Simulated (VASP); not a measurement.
Output of a VASP run:

File OSZICAR:
```
       N       E                     dE             d eps       ncg     rms          rms(c)
DAV:   1     0.140636528442E+03    0.14064E+03   -0.84934E+03 20520   0.375E+02
DAV:   2    -0.161551105776E+02   -0.15679E+03   -0.14924E+03 24672   0.130E+02
DAV:   3    -0.222231009944E+02   -0.60680E+01   -0.59795E+01 27448   0.230E+01
DAV:   4    -0.223497560779E+02   -0.12666E+00   -0.12647E+00 24784   0.265E+00
DAV:   5    -0.223514139685E+02   -0.16579E-02   -0.16578E-02 25688   0.290E-01    0.145E+01
DAV:   6    -0.209165440220E+02    0.14349E+01   -0.27591E+00 23528   0.465E+00    0.604E+00
DAV:   7    -0.208245197647E+02    0.92024E-01   -0.14870E-01 22960   0.126E+00    0.282E+00
DAV:   8    -0.208152930572E+02    0.92267E-02   -0.34095E-02 26000   0.647E-01    0.456E-01
DAV:   9    -0.208147764905E+02    0.51657E-03   -0.65131E-03 23240   0.286E-01    0.185E-01
DAV:  10    -0.208147637913E+02    0.12699E-04   -0.11349E-03 24816   0.948E-02    0.827E-02
DAV:  11    -0.208147379657E+02    0.25826E-04   -0.12578E-04 23480   0.286E-02    0.183E-02
DAV:  12    -0.208147432963E+02   -0.53306E-05   -0.47270E-06 24336   0.698E-03    0.644E-03
DAV:  13    -0.208147432431E+02    0.53223E-07   -0.86265E-07 24568   0.196E-03
   1 F= -.20814743E+02 E0= -.20814743E+02  d E =-.934673E-14
 imaginary and real dielectric function
```

**OUTCAR**
```
------------------------ aborting loop because EDIFF is reached ----------------------------------------
  FORCE on cell =-STRESS in cart. coord.  units (eV):
  Direction    XX          YY          ZZ          XY          YZ          ZX
  --------------------------------------------------------------------------------------
  Total       -0.1333973     -0.1333972      0.0460851      0.0000000      0.0000000     -0.0000000
  in kB       -2.8832142     -2.8832134      0.9960711      0.0000000      0.0000000     -0.0000000
  external PRESSURE =      -1.5901188 kB  Pullay stress =       0.0000000 kB
  volume of cell :       74.13
      direct lattice vectors                 reciprocal lattice vectors
     3.739010963  0.000000000  0.000000000     0.267450406  0.154412586  0.000000000
    -1.869505481  3.238078018  0.000000000     0.000000000  0.308825172  0.000000000
     0.000000000  0.000000000  6.122610056     0.000000000  0.000000000  0.163329036
  FREE ENERGIE OF THE ION-ELECTRON SYSTEM (eV)
  ---------------------------------------------------
  free  energy   TOTEN  =       -20.8147432431 eV

  energy  without entropy=      -20.8147432431  energy(sigma->0) =      -20.81474324

 plasma frequency squared (from intraband transitions) (eV^2)
  --------------------------------------------------------------------------------------
       0.000      -0.000      -0.000
      -0.000       0.000      -0.000
      -0.000      -0.000       0.000

 plasma frequency squared (from interband transitions, int dw w eps(2)(w)) (eV^2)
  --------------------------------------------------------------------------------------
     408.158       0.000      -0.000       0.000      -0.000      -0.000
      -0.000      -0.000     408.158       0.000      -0.000      -0.000
      -0.000       0.000      -0.000       0.000     408.600       0.000
```
(Selected blocks of OUTCAR.)

**POSCAR**
```
ZrSe2
1
    3.7390109627     0.0000000000     0.0000000000
   -1.8695054814     3.2380780177     0.0000000000
    0.0000000000     0.0000000000     6.1226100555
Zr Se
1 2
Direct
  0.0000000000   0.0000000000   0.0000000000
  0.3333330000   0.6666670000   0.2587003267
  0.6666670000   0.3333330000   0.7412996733
```

Problem. Reconstruct the remaining input files.

Solution. Several could match; the one computed here: the input of the run itself, PBEsol GGA, plane waves, VASP's PBE PAW potentials (set 64).

KPOINTS:
```
Automatic
0
Gamma
16 16 8
0 0 0
```

**INCAR**
```
ALGO  =  Normal
CSHIFT  =  0.1
EDIFF  =  1E-7
ENCUT  =  400
GGA  =  PS
ISMEAR  =  0
LASPH  =  T
LCHARG  =  F
LMAXMIX  =  4
LOPTICS  =  T
LREAL  =  F
LWAVE  =  F
NBANDS  =  48
NEDOS  =  1001
NELM  =  100
PREC  =  Accurate
SIGMA  =  0.01
SYSTEM  =  ZrSe2
```

POTCAR, in this order: Zr_sv Se (PBE.64 set). Program: vasp_std.

Without a dispersion term in the relaxation, distances and binding between the weakly bound layers, chains or molecules are unreliable, and so is what depends on them.

The structure comes from a measured ZrSe2 entry (P-3m1) of the Crystallography Open Database, whose conditions weren't checked. It was relaxed first.
